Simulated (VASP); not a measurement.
OSZICAR of a VASP run on Sb2Te3:

**OSZICAR**
```
       N       E                     dE             d eps       ncg     rms          rms(c)
DAV:   1    -0.213144986814E+02   -0.21314E+02   -0.19214E-03   688   0.702E-01    0.352E-02
DAV:   2    -0.213144682842E+02    0.30397E-04   -0.18985E-04   836   0.849E-02    0.117E-02
DAV:   3    -0.213144690999E+02   -0.81573E-06   -0.16583E-05   852   0.279E-02    0.532E-03
DAV:   4    -0.213144690050E+02    0.94937E-07   -0.11409E-06   400   0.675E-03
   1 F= -.21314469E+02 E0= -.21314469E+02  d E =-.249162E-15
```

Q: Which electronic solver shows in the log?

A: It is blocked Davidson (ALGO = Normal, or the opening steps of other solvers). The INCAR had ALGO = Normal.

Q: Can the final energy be trusted as converged?

A: The calculation finished and met its thresholds. It stopped with EDIFF = 1E-6, NELM = 100 (LDA (Ceperley-Alder, Perdew-Zunger), plane waves, VASP's LDA PAW potentials (set 64)).

The cell is a sheet with vacuum, built from Sb2Te3 (tetradymite).
